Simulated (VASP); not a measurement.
# CdS (Greenockite): exact exchange and RPA correlation, part 2 of 4

How do cheaper functionals compare with the RPA for CdS (Greenockite), and at what cost? The scan starts from a database cell, scaled to the smallest volume of the series. The cell is of the wurtzite type, one of the forms listed for this formula, which need not be the common one. Left out of this account: at least 1 further run (self-consistent run: the chain at volume ratio 1.02 didn't finish). The start is a cell from a database of measured crystal structures.

VASP 6.6.1, plane waves and PAW; the level of theory is named at each step.

So far. Step 3 (Exact exchange, volume ratio 0.92): The Hartree-Fock energy on these orbitals is -5.7730 eV an atom. Step 4 (Empty bands, volume ratio 0.92): WAVECAR now holds 1200 bands for 36 electrons. Its independent-particle dielectric tensor has xx, yy, zz = 12.0, 12.0, 11.1 on this mesh. It isn't tested for convergence in mesh or bands and lacks local fields, and at a small direct gap a coarse mesh makes it too large.

The database entry behind the starting cell differs from later determinations by our own check (about 0.35 % long), so it need not match the best structure at ambient conditions.

## 5. RPA correlation, volume ratio 0.92

This step: RPA correlation on LDA orbitals; plane waves and PAW (Cd_GW, S_GW) (VASP 6.6.1).

The RPA correlation energy follows from the response function on imaginary frequencies; VASP computes it for a row of response cutoffs and extrapolates.

Contents of INCAR:

```
SYSTEM = CdS
PREC = Accurate
ENCUT = 350
ISMEAR = 0
SIGMA = 0.05
LREAL = .FALSE.
GGA = CA
NBANDS = 1200
ALGO = ACFDT
ENCUTGW = 200
NOMEGA = 12
PRECFOCK = Fast
LWAVE = .FALSE.
LCHARG = .FALSE.
```

Contents of POSCAR:

```
CdS
1.0
    4.0362436288      0.0000000000      0.0000000000
   -2.0181218144      3.4954895184      0.0000000000
    0.0000000000      0.0000000000      6.5523309222
Cd S
2 2
Direct
    0.6666666667      0.3333333333      0.5000000000
    0.3333333333      0.6666666667      0.0000000000
    0.6666666667      0.3333333333      0.8750000000
    0.3333333333      0.6666666667      0.3750000000
```

Contents of KPOINTS:

```
Automatic mesh
0
Gamma
4 4 2
0 0 0
```

PAW data sets: Cd_GW and S_GW (LDA family, release 64).

The run is started by

```
$ mpirun -np 4 vasp_std
```

Output:

```text
[banner, memory and clock lines left out]
running    4 mpi-ranks, on    1 nodes
 distrk:  each k-point on    4 cores,    1 groups
 distr:  one band on    1 cores,    4 groups

 POSCAR found type information on POSCAR CdS
 POSCAR found :  2 types and       4 ions
 LDA part: xc-table for (Slater(with rela. corr.)+CA(PZ))
 , standard interpolation
 found WAVECAR, reading the header
 POSCAR, INCAR and KPOINTS ok, starting setup
 FFT: planning ... GRIDC
 FFT: planning ... GRID_SOFT
 FFT: planning ... GRID
 reading WAVECAR
 the WAVECAR file was read successfully
 initial charge from wavefunction
 available memory per node:    110.84 GB, setting MAXMEM to    113496

 The Fermi energy was updated, please check that it is located mid-gap
 values below the HOMO (VB) or above the LUMO (CB) will cause erroneous energies
 E-fermi :   3.7383

 the WAVEDER file was read successfully
 set NWRITE>2 for more details about minimax calculation
 number of imaginary grid points requested:      12
 number of distinct grids requested:  1
 quadrature errors minimized for energies in [ 0.111E+01, 0.327E+03 ]
 bosonic grid (T=0, re) determined with error: 0.8655E-07
 bosonic grid (re): 0.8655E-07
       0.2656       0.8648       1.6921       2.9877       5.1586
       8.9390      15.7040      28.1168      51.5423      97.5624
     196.0536     478.3322
energies w=
    0.000    0.266    0.000    0.865    0.000    1.692    0.000    2.988
    0.000    5.159    0.000    8.939    0.000   15.704    0.000   28.117
    0.000   51.542    0.000   97.562    0.000  196.054    0.000  478.332
 responsefunction array rank=     604
 LDA part: xc-table for (Slater(with rela. corr.)+CA(PZ))
 , standard interpolation

 min. memory requirement per mpi rank    366.2 MB, per node   1464.9 MB

 allocating   3 responsefunctions rank=   604
 shmem allocating  12 responsefunctions rank=   604
 response function shared by NCSHMEM nodes    1
 Doing            3  frequencies on each core in blocks of           12
NQ=   1    0.0000    0.0000    0.0000,
|.........|.........|.........|.........
 performed       8169000 updates of chi_q(r,r)
 total number of BLAS operations      22828.96 Gflops
NQ=   2    0.2500    0.0000    0.0000,
|.........|.........|.........|.........
 performed      16338000 updates of chi_q(r,r)
 total number of BLAS operations      46201.91 Gflops
NQ=   3    0.5000    0.0000    0.0000,
|.........|.........|.........|.........
 performed      24507000 updates of chi_q(r,r)
 total number of BLAS operations      68799.70 Gflops
NQ=   4    0.2500    0.2500    0.0000,
|.........|.........|.........|.........
 performed      32676000 updates of chi_q(r,r)
 total number of BLAS operations      91320.68 Gflops
NQ=   5    0.0000    0.0000    0.5000,
|.........|.........|.........|.........
 performed      40845000 updates of chi_q(r,r)
 total number of BLAS operations     115165.01 Gflops
NQ=   6    0.2500    0.0000    0.5000,
|.........|.........|.........|.........
 performed      49014000 updates of chi_q(r,r)
 total number of BLAS operations     138381.88 Gflops
NQ=   7    0.5000    0.0000    0.5000,
|.........|.........|.........|.........
 performed      57183000 updates of chi_q(r,r)
 total number of BLAS operations     160979.67 Gflops
NQ=   8    0.2500    0.2500    0.5000,
|.........|.........|.........|.........
 performed      65352000 updates of chi_q(r,r)
 total number of BLAS operations     183577.45 Gflops
 entering main loop
```

Elapsed: 17 min, on 4 MPI ranks of Intel Xeon 6975P-C (Granite Rapids), shared host; peak memory 1.8 GiB; 70 min of CPU time.

From OUTCAR (step 5):

```text
   k-points           NKPTS =      8   k-points in BZ     NKDIM =     32   number of bands    NBANDS=   1200

   NELECT =      36.0000    total number of electrons

 E-fermi :   3.7383

 Hartree contr. to MP2           -2.304459      0.000000

 Hartree contr. to MP2          -13.306670      0.000000

 Hartree contr. to MP2           -6.424113      0.000000

 Hartree contr. to MP2          -12.888483      0.000000

      cutoff energy     smooth cutoff   RPA   correlation   Hartree contr. to MP2

      cutoff energy     smooth cutoff   RPA   correlation   Hartree contr. to MP2
---------------------------------------------------------------------------------
            200.000           160.000      -45.9278455197      -70.3484682417
            190.476           152.381      -45.6831132455      -70.0652585615
            181.406           145.125      -45.4144023874      -69.7506377947
            172.768           138.214      -45.1215616340      -69.4036818206
            164.541           131.632      -44.8049358368      -69.0237883507
            156.705           125.364      -44.4609718868      -68.6057841304
            149.243           119.394      -44.0871306740      -68.1459309226
            142.136           113.709      -43.6888189757      -67.6498220245
  linear regression

  converged value                          -49.2907141902      -74.4166887579

[... 8 parts as in an earlier step ...]

[... 1 further part left out ...]
```

This step gave:

```yaml
rpa_correlation_energy: -49.29 eV
```

Extrapolated by the program to an infinite response cutoff, the correlation energy is -12.323 eV an atom. With exact exchange the total is -18.0957 eV an atom.

## 6. Comparison: r2SCAN, volume ratio 0.92

This step: r2SCAN; plane waves and PAW (Cd_GW, S_GW) (VASP 6.6.1).

For comparison the same cell is computed with r2SCAN.

Contents of INCAR:

```
SYSTEM = CdS
PREC = Accurate
ENCUT = 350
EDIFF = 1E-06
NELM = 100
ISMEAR = 0
SIGMA = 0.05
LREAL = .FALSE.
ALGO = Normal
METAGGA = R2SCAN
LASPH = .TRUE.
NBANDS = 24
LWAVE = .FALSE.
LCHARG = .FALSE.
KPAR = 4
```

POSCAR is that of step 5.

KPOINTS is that of step 5.

The run is started by

```
$ mpirun -np 4 vasp_std
```

Output:

```text
[banner, memory and clock lines left out]
running    4 mpi-ranks, on    1 nodes
 distrk:  each k-point on    1 cores,    4 groups
 distr:  one band on    1 cores,    1 groups

 POSCAR found type information on POSCAR CdS
 POSCAR found :  2 types and       4 ions
|                                                                             |
|               ----> ADVICE to this user running VASP <----                  |
|                                                                             |
|     You enforced a specific xc type in the INCAR file but a different       |
|     [... a line on the potential file left out ...]
|     I HOPE YOU KNOW WHAT YOU ARE DOING!                                     |
|                                                                             |

 LDA part: xc-table for (None), standard interpolation
 POSCAR, INCAR and KPOINTS ok, starting setup
 FFT: planning ... GRIDC
 FFT: planning ... GRID_SOFT
 FFT: planning ... GRID
 WAVECAR not read
 entering main loop
       N       E                     dE             d eps       ncg     rms          rms(c)
DAV:   1    -0.592496475940E+03   -0.59250E+03   -0.14686E+04   392   0.107E+03
DAV:   2    -0.802327706953E+03   -0.20983E+03   -0.20502E+03   552   0.357E+02
DAV:   3    -0.813536729838E+03   -0.11209E+02   -0.11156E+02   576   0.803E+01
DAV:   4    -0.814090787745E+03   -0.55406E+00   -0.55387E+00   640   0.172E+01
DAV:   5    -0.814107267623E+03   -0.16480E-01   -0.16478E-01   616   0.271E+00    0.119E+01
DAV:   6    -0.805151292428E+03    0.89560E+01   -0.60033E+00   472   0.310E+01    0.133E+01
DAV:   7    -0.805098515557E+03    0.52777E-01   -0.81732E-01   488   0.682E+00    0.871E+00
DAV:   8    -0.805110170621E+03   -0.11655E-01   -0.15346E-01   560   0.399E+00    0.257E+00
DAV:   9    -0.805113051058E+03   -0.28804E-02   -0.42385E-02   544   0.144E+00    0.258E-01
DAV:  10    -0.805112870164E+03    0.18089E-03   -0.29948E-03   664   0.466E-01    0.196E-01
DAV:  11    -0.805112603563E+03    0.26660E-03   -0.12617E-03   504   0.344E-01    0.313E-02
DAV:  12    -0.805112638557E+03   -0.34995E-04   -0.17455E-04   608   0.109E-01    0.439E-02
DAV:  13    -0.805112632159E+03    0.63981E-05   -0.83808E-05   552   0.809E-02    0.345E-03
DAV:  14    -0.805112631372E+03    0.78706E-06   -0.26271E-06   432   0.161E-02
   1 F= -.80511263E+03 E0= -.80511263E+03  d E =-.807591E-14
```

Wall time 11 s (4 MPI ranks); peak memory 0.73 GiB.

Parts of OUTCAR (step 6):

```text
   NELECT =      36.0000    total number of electrons

 E-fermi :   3.4241

 k-point     1 :       0.0000    0.0000    0.0000
  band No.  band energies     occupation
    ...
     14       2.2707      2.00000
     15       2.2707      2.00000
     16       3.1137      2.00000
     17       3.1686      2.00000
     18       3.1686      2.00000
     19       5.0150      0.00000
     20       6.5216      0.00000
     21      10.1212      0.00000
     22      10.1212      0.00000
     23      10.4631      0.00000
    ...

  Total        3.5598822      3.5598822      3.9382303      0.0000000      0.0000000      0.0000000
  in kB       61.6971359     61.6971359     68.2543749      0.0000000      0.0000000      0.0000000
  external PRESSURE =      63.8828822 kB  Pullay stress =       0.0000000 kB

 POSITION                                       TOTAL-FORCE (eV/Angst)
 -----------------------------------------------------------------------------------
      2.01812      1.16516      3.27617         0.000000     -0.000000     -0.072887
     -0.00000      2.33033      0.00000        -0.000000      0.000000     -0.072887
      2.01812      1.16516      5.73329         0.000000      0.000000      0.072887
     -0.00000      2.33033      2.45712         0.000000      0.000000      0.072887
 -----------------------------------------------------------------------------------
    total drift:                               -0.000001     -0.000001     -0.000979

  FREE ENERGIE OF THE ION-ELECTRON SYSTEM (eV)
  ---------------------------------------------------
  free  energy   TOTEN  =      -805.1126313721 eV

  energy  without entropy=     -805.1126313721  energy(sigma->0) =     -805.11263137

[... 9 parts as in an earlier step ...]

[... 7 further parts left out ...]
```

The PAW data sets were made with LDA, a small mismatch for this functional.

This step gave:

| Property | Result |
| --- | --- |
| free energy (TOTEN) | -805.1126 eV |
| Fermi energy | 3.424 eV |
| pressure | 6.388 GPa |
| gap on the k-mesh | 1.846 eV |
| least direct gap on the k-mesh | 1.846 eV |

Its energy is -201.2782 eV an atom, on a zero of its own.

## 7. Orbitals for comparison: HSE06, volume ratio 0.92

This step: LDA; plane waves and PAW (Cd_GW, S_GW) (VASP 6.6.1).

A hybrid converges faster from good orbitals, so a cheap LDA run writes WAVECAR first.

Contents of INCAR:

```
SYSTEM = CdS
PREC = Accurate
ENCUT = 350
EDIFF = 1E-05
NELM = 100
ISMEAR = 0
SIGMA = 0.05
LREAL = .FALSE.
ALGO = Normal
GGA = CA
NBANDS = 24
LORBIT = 11
LWAVE = .TRUE.
LCHARG = .FALSE.
KPAR = 4
```

POSCAR is that of step 6.

KPOINTS is that of step 6.

The run is started by

```
$ mpirun -np 4 vasp_std
```

Output:

```text
[... set-up lines as in an earlier step ...]
 entering main loop
       N       E                     dE             d eps       ncg     rms          rms(c)
[... 11 cycles as in an earlier step ...]
DAV:  12    -0.148411716848E+02   -0.38548E-05   -0.82599E-05   584   0.890E-02
   1 F= -.14841172E+02 E0= -.14841172E+02  d E =-.365949E-14
 writing wavefunctions
```

The job ended after 2.6 s (4 MPI ranks; peak memory 0.59 GiB).

Parts of OUTCAR (step 7):

```text
   NELECT =      36.0000    total number of electrons

 E-fermi :   3.4429

 k-point     1 :       0.0000    0.0000    0.0000
  band No.  band energies     occupation
    ...
     14       2.2812      2.00000
     15       2.2812      2.00000
     16       3.1230      2.00000
     17       3.1835      2.00000
     18       3.1835      2.00000
     19       4.2947      0.00000
     20       5.8234      0.00000
     21       9.4144      0.00000
     22       9.4144      0.00000
     23       9.7438      0.00000
    ...

  Total        1.1387279      1.1387279      1.4668026      0.0000000     -0.0000000     -0.0000000
  in kB       19.7355548     19.7355548     25.4214928      0.0000000     -0.0000000     -0.0000000
  external PRESSURE =      21.6308675 kB  Pullay stress =       0.0000000 kB

 POSITION                                       TOTAL-FORCE (eV/Angst)
 -----------------------------------------------------------------------------------
      2.01812      1.16516      3.27617        -0.000000     -0.000000     -0.063642
     -0.00000      2.33033      0.00000         0.000000     -0.000000     -0.063642
      2.01812      1.16516      5.73329        -0.000000      0.000000      0.063642
     -0.00000      2.33033      2.45712         0.000000     -0.000000      0.063642
 -----------------------------------------------------------------------------------
    total drift:                               -0.000000     -0.000000     -0.000484

  FREE ENERGIE OF THE ION-ELECTRON SYSTEM (eV)
  ---------------------------------------------------
  free  energy   TOTEN  =       -14.8411716848 eV

  energy  without entropy=      -14.8411716848  energy(sigma->0) =      -14.84117168

[... 9 parts as in an earlier step ...]

[... 8 further parts left out ...]
```

This step gave:

```yaml
free_energy_toten: -14.84 eV
fermi_energy: 3.443 eV
pressure: 2.163 GPa
gap_on_the_k_mesh: 1.111 eV
least_direct_gap_on_the_k_mesh: 1.111 eV
```

The run ends at a pressure of 2.16 GPa, with forces up to 0.064 eV/Å.

## 8. Comparison: HSE06, volume ratio 0.92

This step: HSE06; plane waves and PAW (Cd_GW, S_GW) (VASP 6.6.1).

For comparison the same cell is computed with HSE06.

Contents of INCAR:

```
SYSTEM = CdS
PREC = Accurate
ENCUT = 350
EDIFF = 1E-06
NELM = 100
ISMEAR = 0
SIGMA = 0.05
LREAL = .FALSE.
ALGO = Normal
LHFCALC = .TRUE.
AEXX = 0.25
GGA = PE
HFSCREEN = 0.2
LASPH = .TRUE.
NBANDS = 24
PRECFOCK = Fast
LWAVE = .FALSE.
LCHARG = .FALSE.
KPAR = 4
```

POSCAR is that of step 7.

KPOINTS is that of step 7.

The WAVECAR or CHGCAR of an earlier step is read.

The run is started by

```
$ mpirun -np 4 vasp_std
```

Output:

```text
[banner, memory and clock lines left out]
running    4 mpi-ranks, on    1 nodes
 distrk:  each k-point on    1 cores,    4 groups
 distr:  one band on    1 cores,    1 groups

 POSCAR found type information on POSCAR CdS
 POSCAR found :  2 types and       4 ions
 [... a notice as in an earlier step ...]

 LDA part: xc-table for (Slater+PW92), standard interpolation
 found WAVECAR, reading the header
 POSCAR, INCAR and KPOINTS ok, starting setup
 FFT: planning ... GRIDC
 FFT: planning ... GRID_SOFT
 FFT: planning ... GRID
 reading WAVECAR
 the WAVECAR file was read successfully
 initial charge from wavefunction
 entering main loop
       N       E                     dE             d eps       ncg     rms          rms(c)
DAV:   1    -0.151529372186E+02   -0.15153E+02   -0.21667E+00   472   0.143E+01    0.375E+00
DAV:   2    -0.151419797468E+02    0.10957E-01   -0.22370E-01   648   0.516E+00    0.116E+00
DAV:   3    -0.151300636015E+02    0.11916E-01   -0.34416E-02   536   0.184E+00    0.389E-01
DAV:   4    -0.151287001269E+02    0.13635E-02   -0.61842E-03   632   0.598E-01    0.213E-01
DAV:   5    -0.151285267105E+02    0.17342E-03   -0.77900E-04   600   0.190E-01    0.138E-01
DAV:   6    -0.151284356490E+02    0.91061E-04   -0.71271E-05   568   0.707E-02    0.893E-02
DAV:   7    -0.151283973444E+02    0.38305E-04   -0.18643E-05   560   0.332E-02    0.562E-02
DAV:   8    -0.151283862108E+02    0.11134E-04   -0.96837E-06   528   0.205E-02    0.347E-02
DAV:   9    -0.151283836203E+02    0.25905E-05   -0.34933E-06   512   0.126E-02    0.216E-02
DAV:  10    -0.151283832341E+02    0.38617E-06   -0.12564E-06   400   0.855E-03
   1 F= -.15128383E+02 E0= -.15128383E+02  d E =-.178397E-14
```

Wall time 52 s (4 MPI ranks); peak memory 1.1 GiB; 3.4 min of CPU time.

Parts of OUTCAR (step 8):

```text
   NELECT =      36.0000    total number of electrons

  exchange ACFDT corr.  =         0.00000000  see jH, gK, PRB 81, 115126

 E-fermi :   3.0144

 k-point     1 :       0.0000    0.0000    0.0000
  band No.  band energies     occupation
    ...
     14       1.8068      2.00000
     15       1.8068      2.00000
     16       2.7011      2.00000
     17       2.7516      2.00000
     18       2.7516      2.00000
     19       5.2046      0.00000
     20       6.7714      0.00000
     21      10.4138      0.00000
     22      10.4138      0.00000
     23      10.7568      0.00000
    ...

 POSITION                                       TOTAL-FORCE (eV/Angst)
 -----------------------------------------------------------------------------------
      2.01812      1.16516      3.27617         0.000000      0.000000     -0.078670
     -0.00000      2.33033      0.00000        -0.000000     -0.000000     -0.078670
      2.01812      1.16516      5.73329         0.000000      0.000000      0.078670
     -0.00000      2.33033      2.45712        -0.000000     -0.000000      0.078670
 -----------------------------------------------------------------------------------
    total drift:                               -0.000010     -0.000031     -0.000249

  FREE ENERGIE OF THE ION-ELECTRON SYSTEM (eV)
  ---------------------------------------------------
  free  energy   TOTEN  =       -15.1283832341 eV

  energy  without entropy=      -15.1283832341  energy(sigma->0) =      -15.12838323

[... 9 parts as in an earlier step ...]

[... 7 further parts left out ...]
```

The k-mesh is coarse for exact exchange; levels may shift by about 0.1 eV on a finer one.

This step gave:

```yaml
free_energy_toten: -15.13 eV
fermi_energy: 3.014 eV
gap_on_the_k_mesh: 2.453 eV
least_direct_gap_on_the_k_mesh: 2.453 eV
```

Its energy is -3.7821 eV an atom, on a zero of its own.

[end of part 2 of 4]

[Lines on the potential files, build, host, timing and source positions are cut from VASP's logs without a mark.]

[Logs are printed without paths, hosts, clocks, repeated set-up lines and the standing remarks that a program may print on its own settings, such as how far it seeks lower states.]

[Hosts, paths, dates, database ids (printed as entryN), source tags and the programs' standing remarks are cut or masked in the printed files.]

[Pressures printed for these runs are not shown converged in the cutoff: they can be off by several GPa and have the wrong sign.]
